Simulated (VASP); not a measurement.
```xyz
3
Lattice="1.8666 -3.2330 0.0000 1.8666 3.2330 0.0000 0.0000 0.0000 5.9364" Properties=species:S:1:pos:R:3 pbc="T T T"
Zr     0.0000     0.0000     0.0000
S      1.8666     1.0777     1.4841
S      1.8666    -1.0777     4.4523
```

The base run (VASP): PBE GGA, plane waves, VASP's PBE PAW potentials (set 64). Numerical set-up: 400 eV cut-off, 6×6×4 Γ-centred mesh, Gaussian smearing of 0.050 eV, potentials Zr_sv S.

One setting is varied; ΔE counts from the base run. The base run took about 10 core-seconds. The timings are rough (shared machines, no repeats); factors under 2 mean little.

Pressures at a finite cut-off, here 400 eV, hold a Pulay part, which this task's highest cut-off puts under 0.2 GPa.

```csv
setting,cost over the base run,electronic steps,ΔE (meV/atom),pressure (GPa)
KPOINTS 3×3×2 Monkhorst-Pack mesh,about 1/3,13,50.9,-3.08
KPOINTS 5×5×3 Monkhorst-Pack mesh,within a factor of 2,13,4.9,-3.60
base run,reference,13,0.0,-3.67
KPOINTS 7×7×5 Monkhorst-Pack mesh,within a factor of 2,13,-1.7,-3.70
KPOINTS 6×6×4 Monkhorst-Pack mesh,within a factor of 2,13,-3.7,-3.74
```

Left out are runs that failed, have no time on record or changed the cell.

The compound is ZrS2 in the 1T layered structure. The cell was not relaxed at this level.
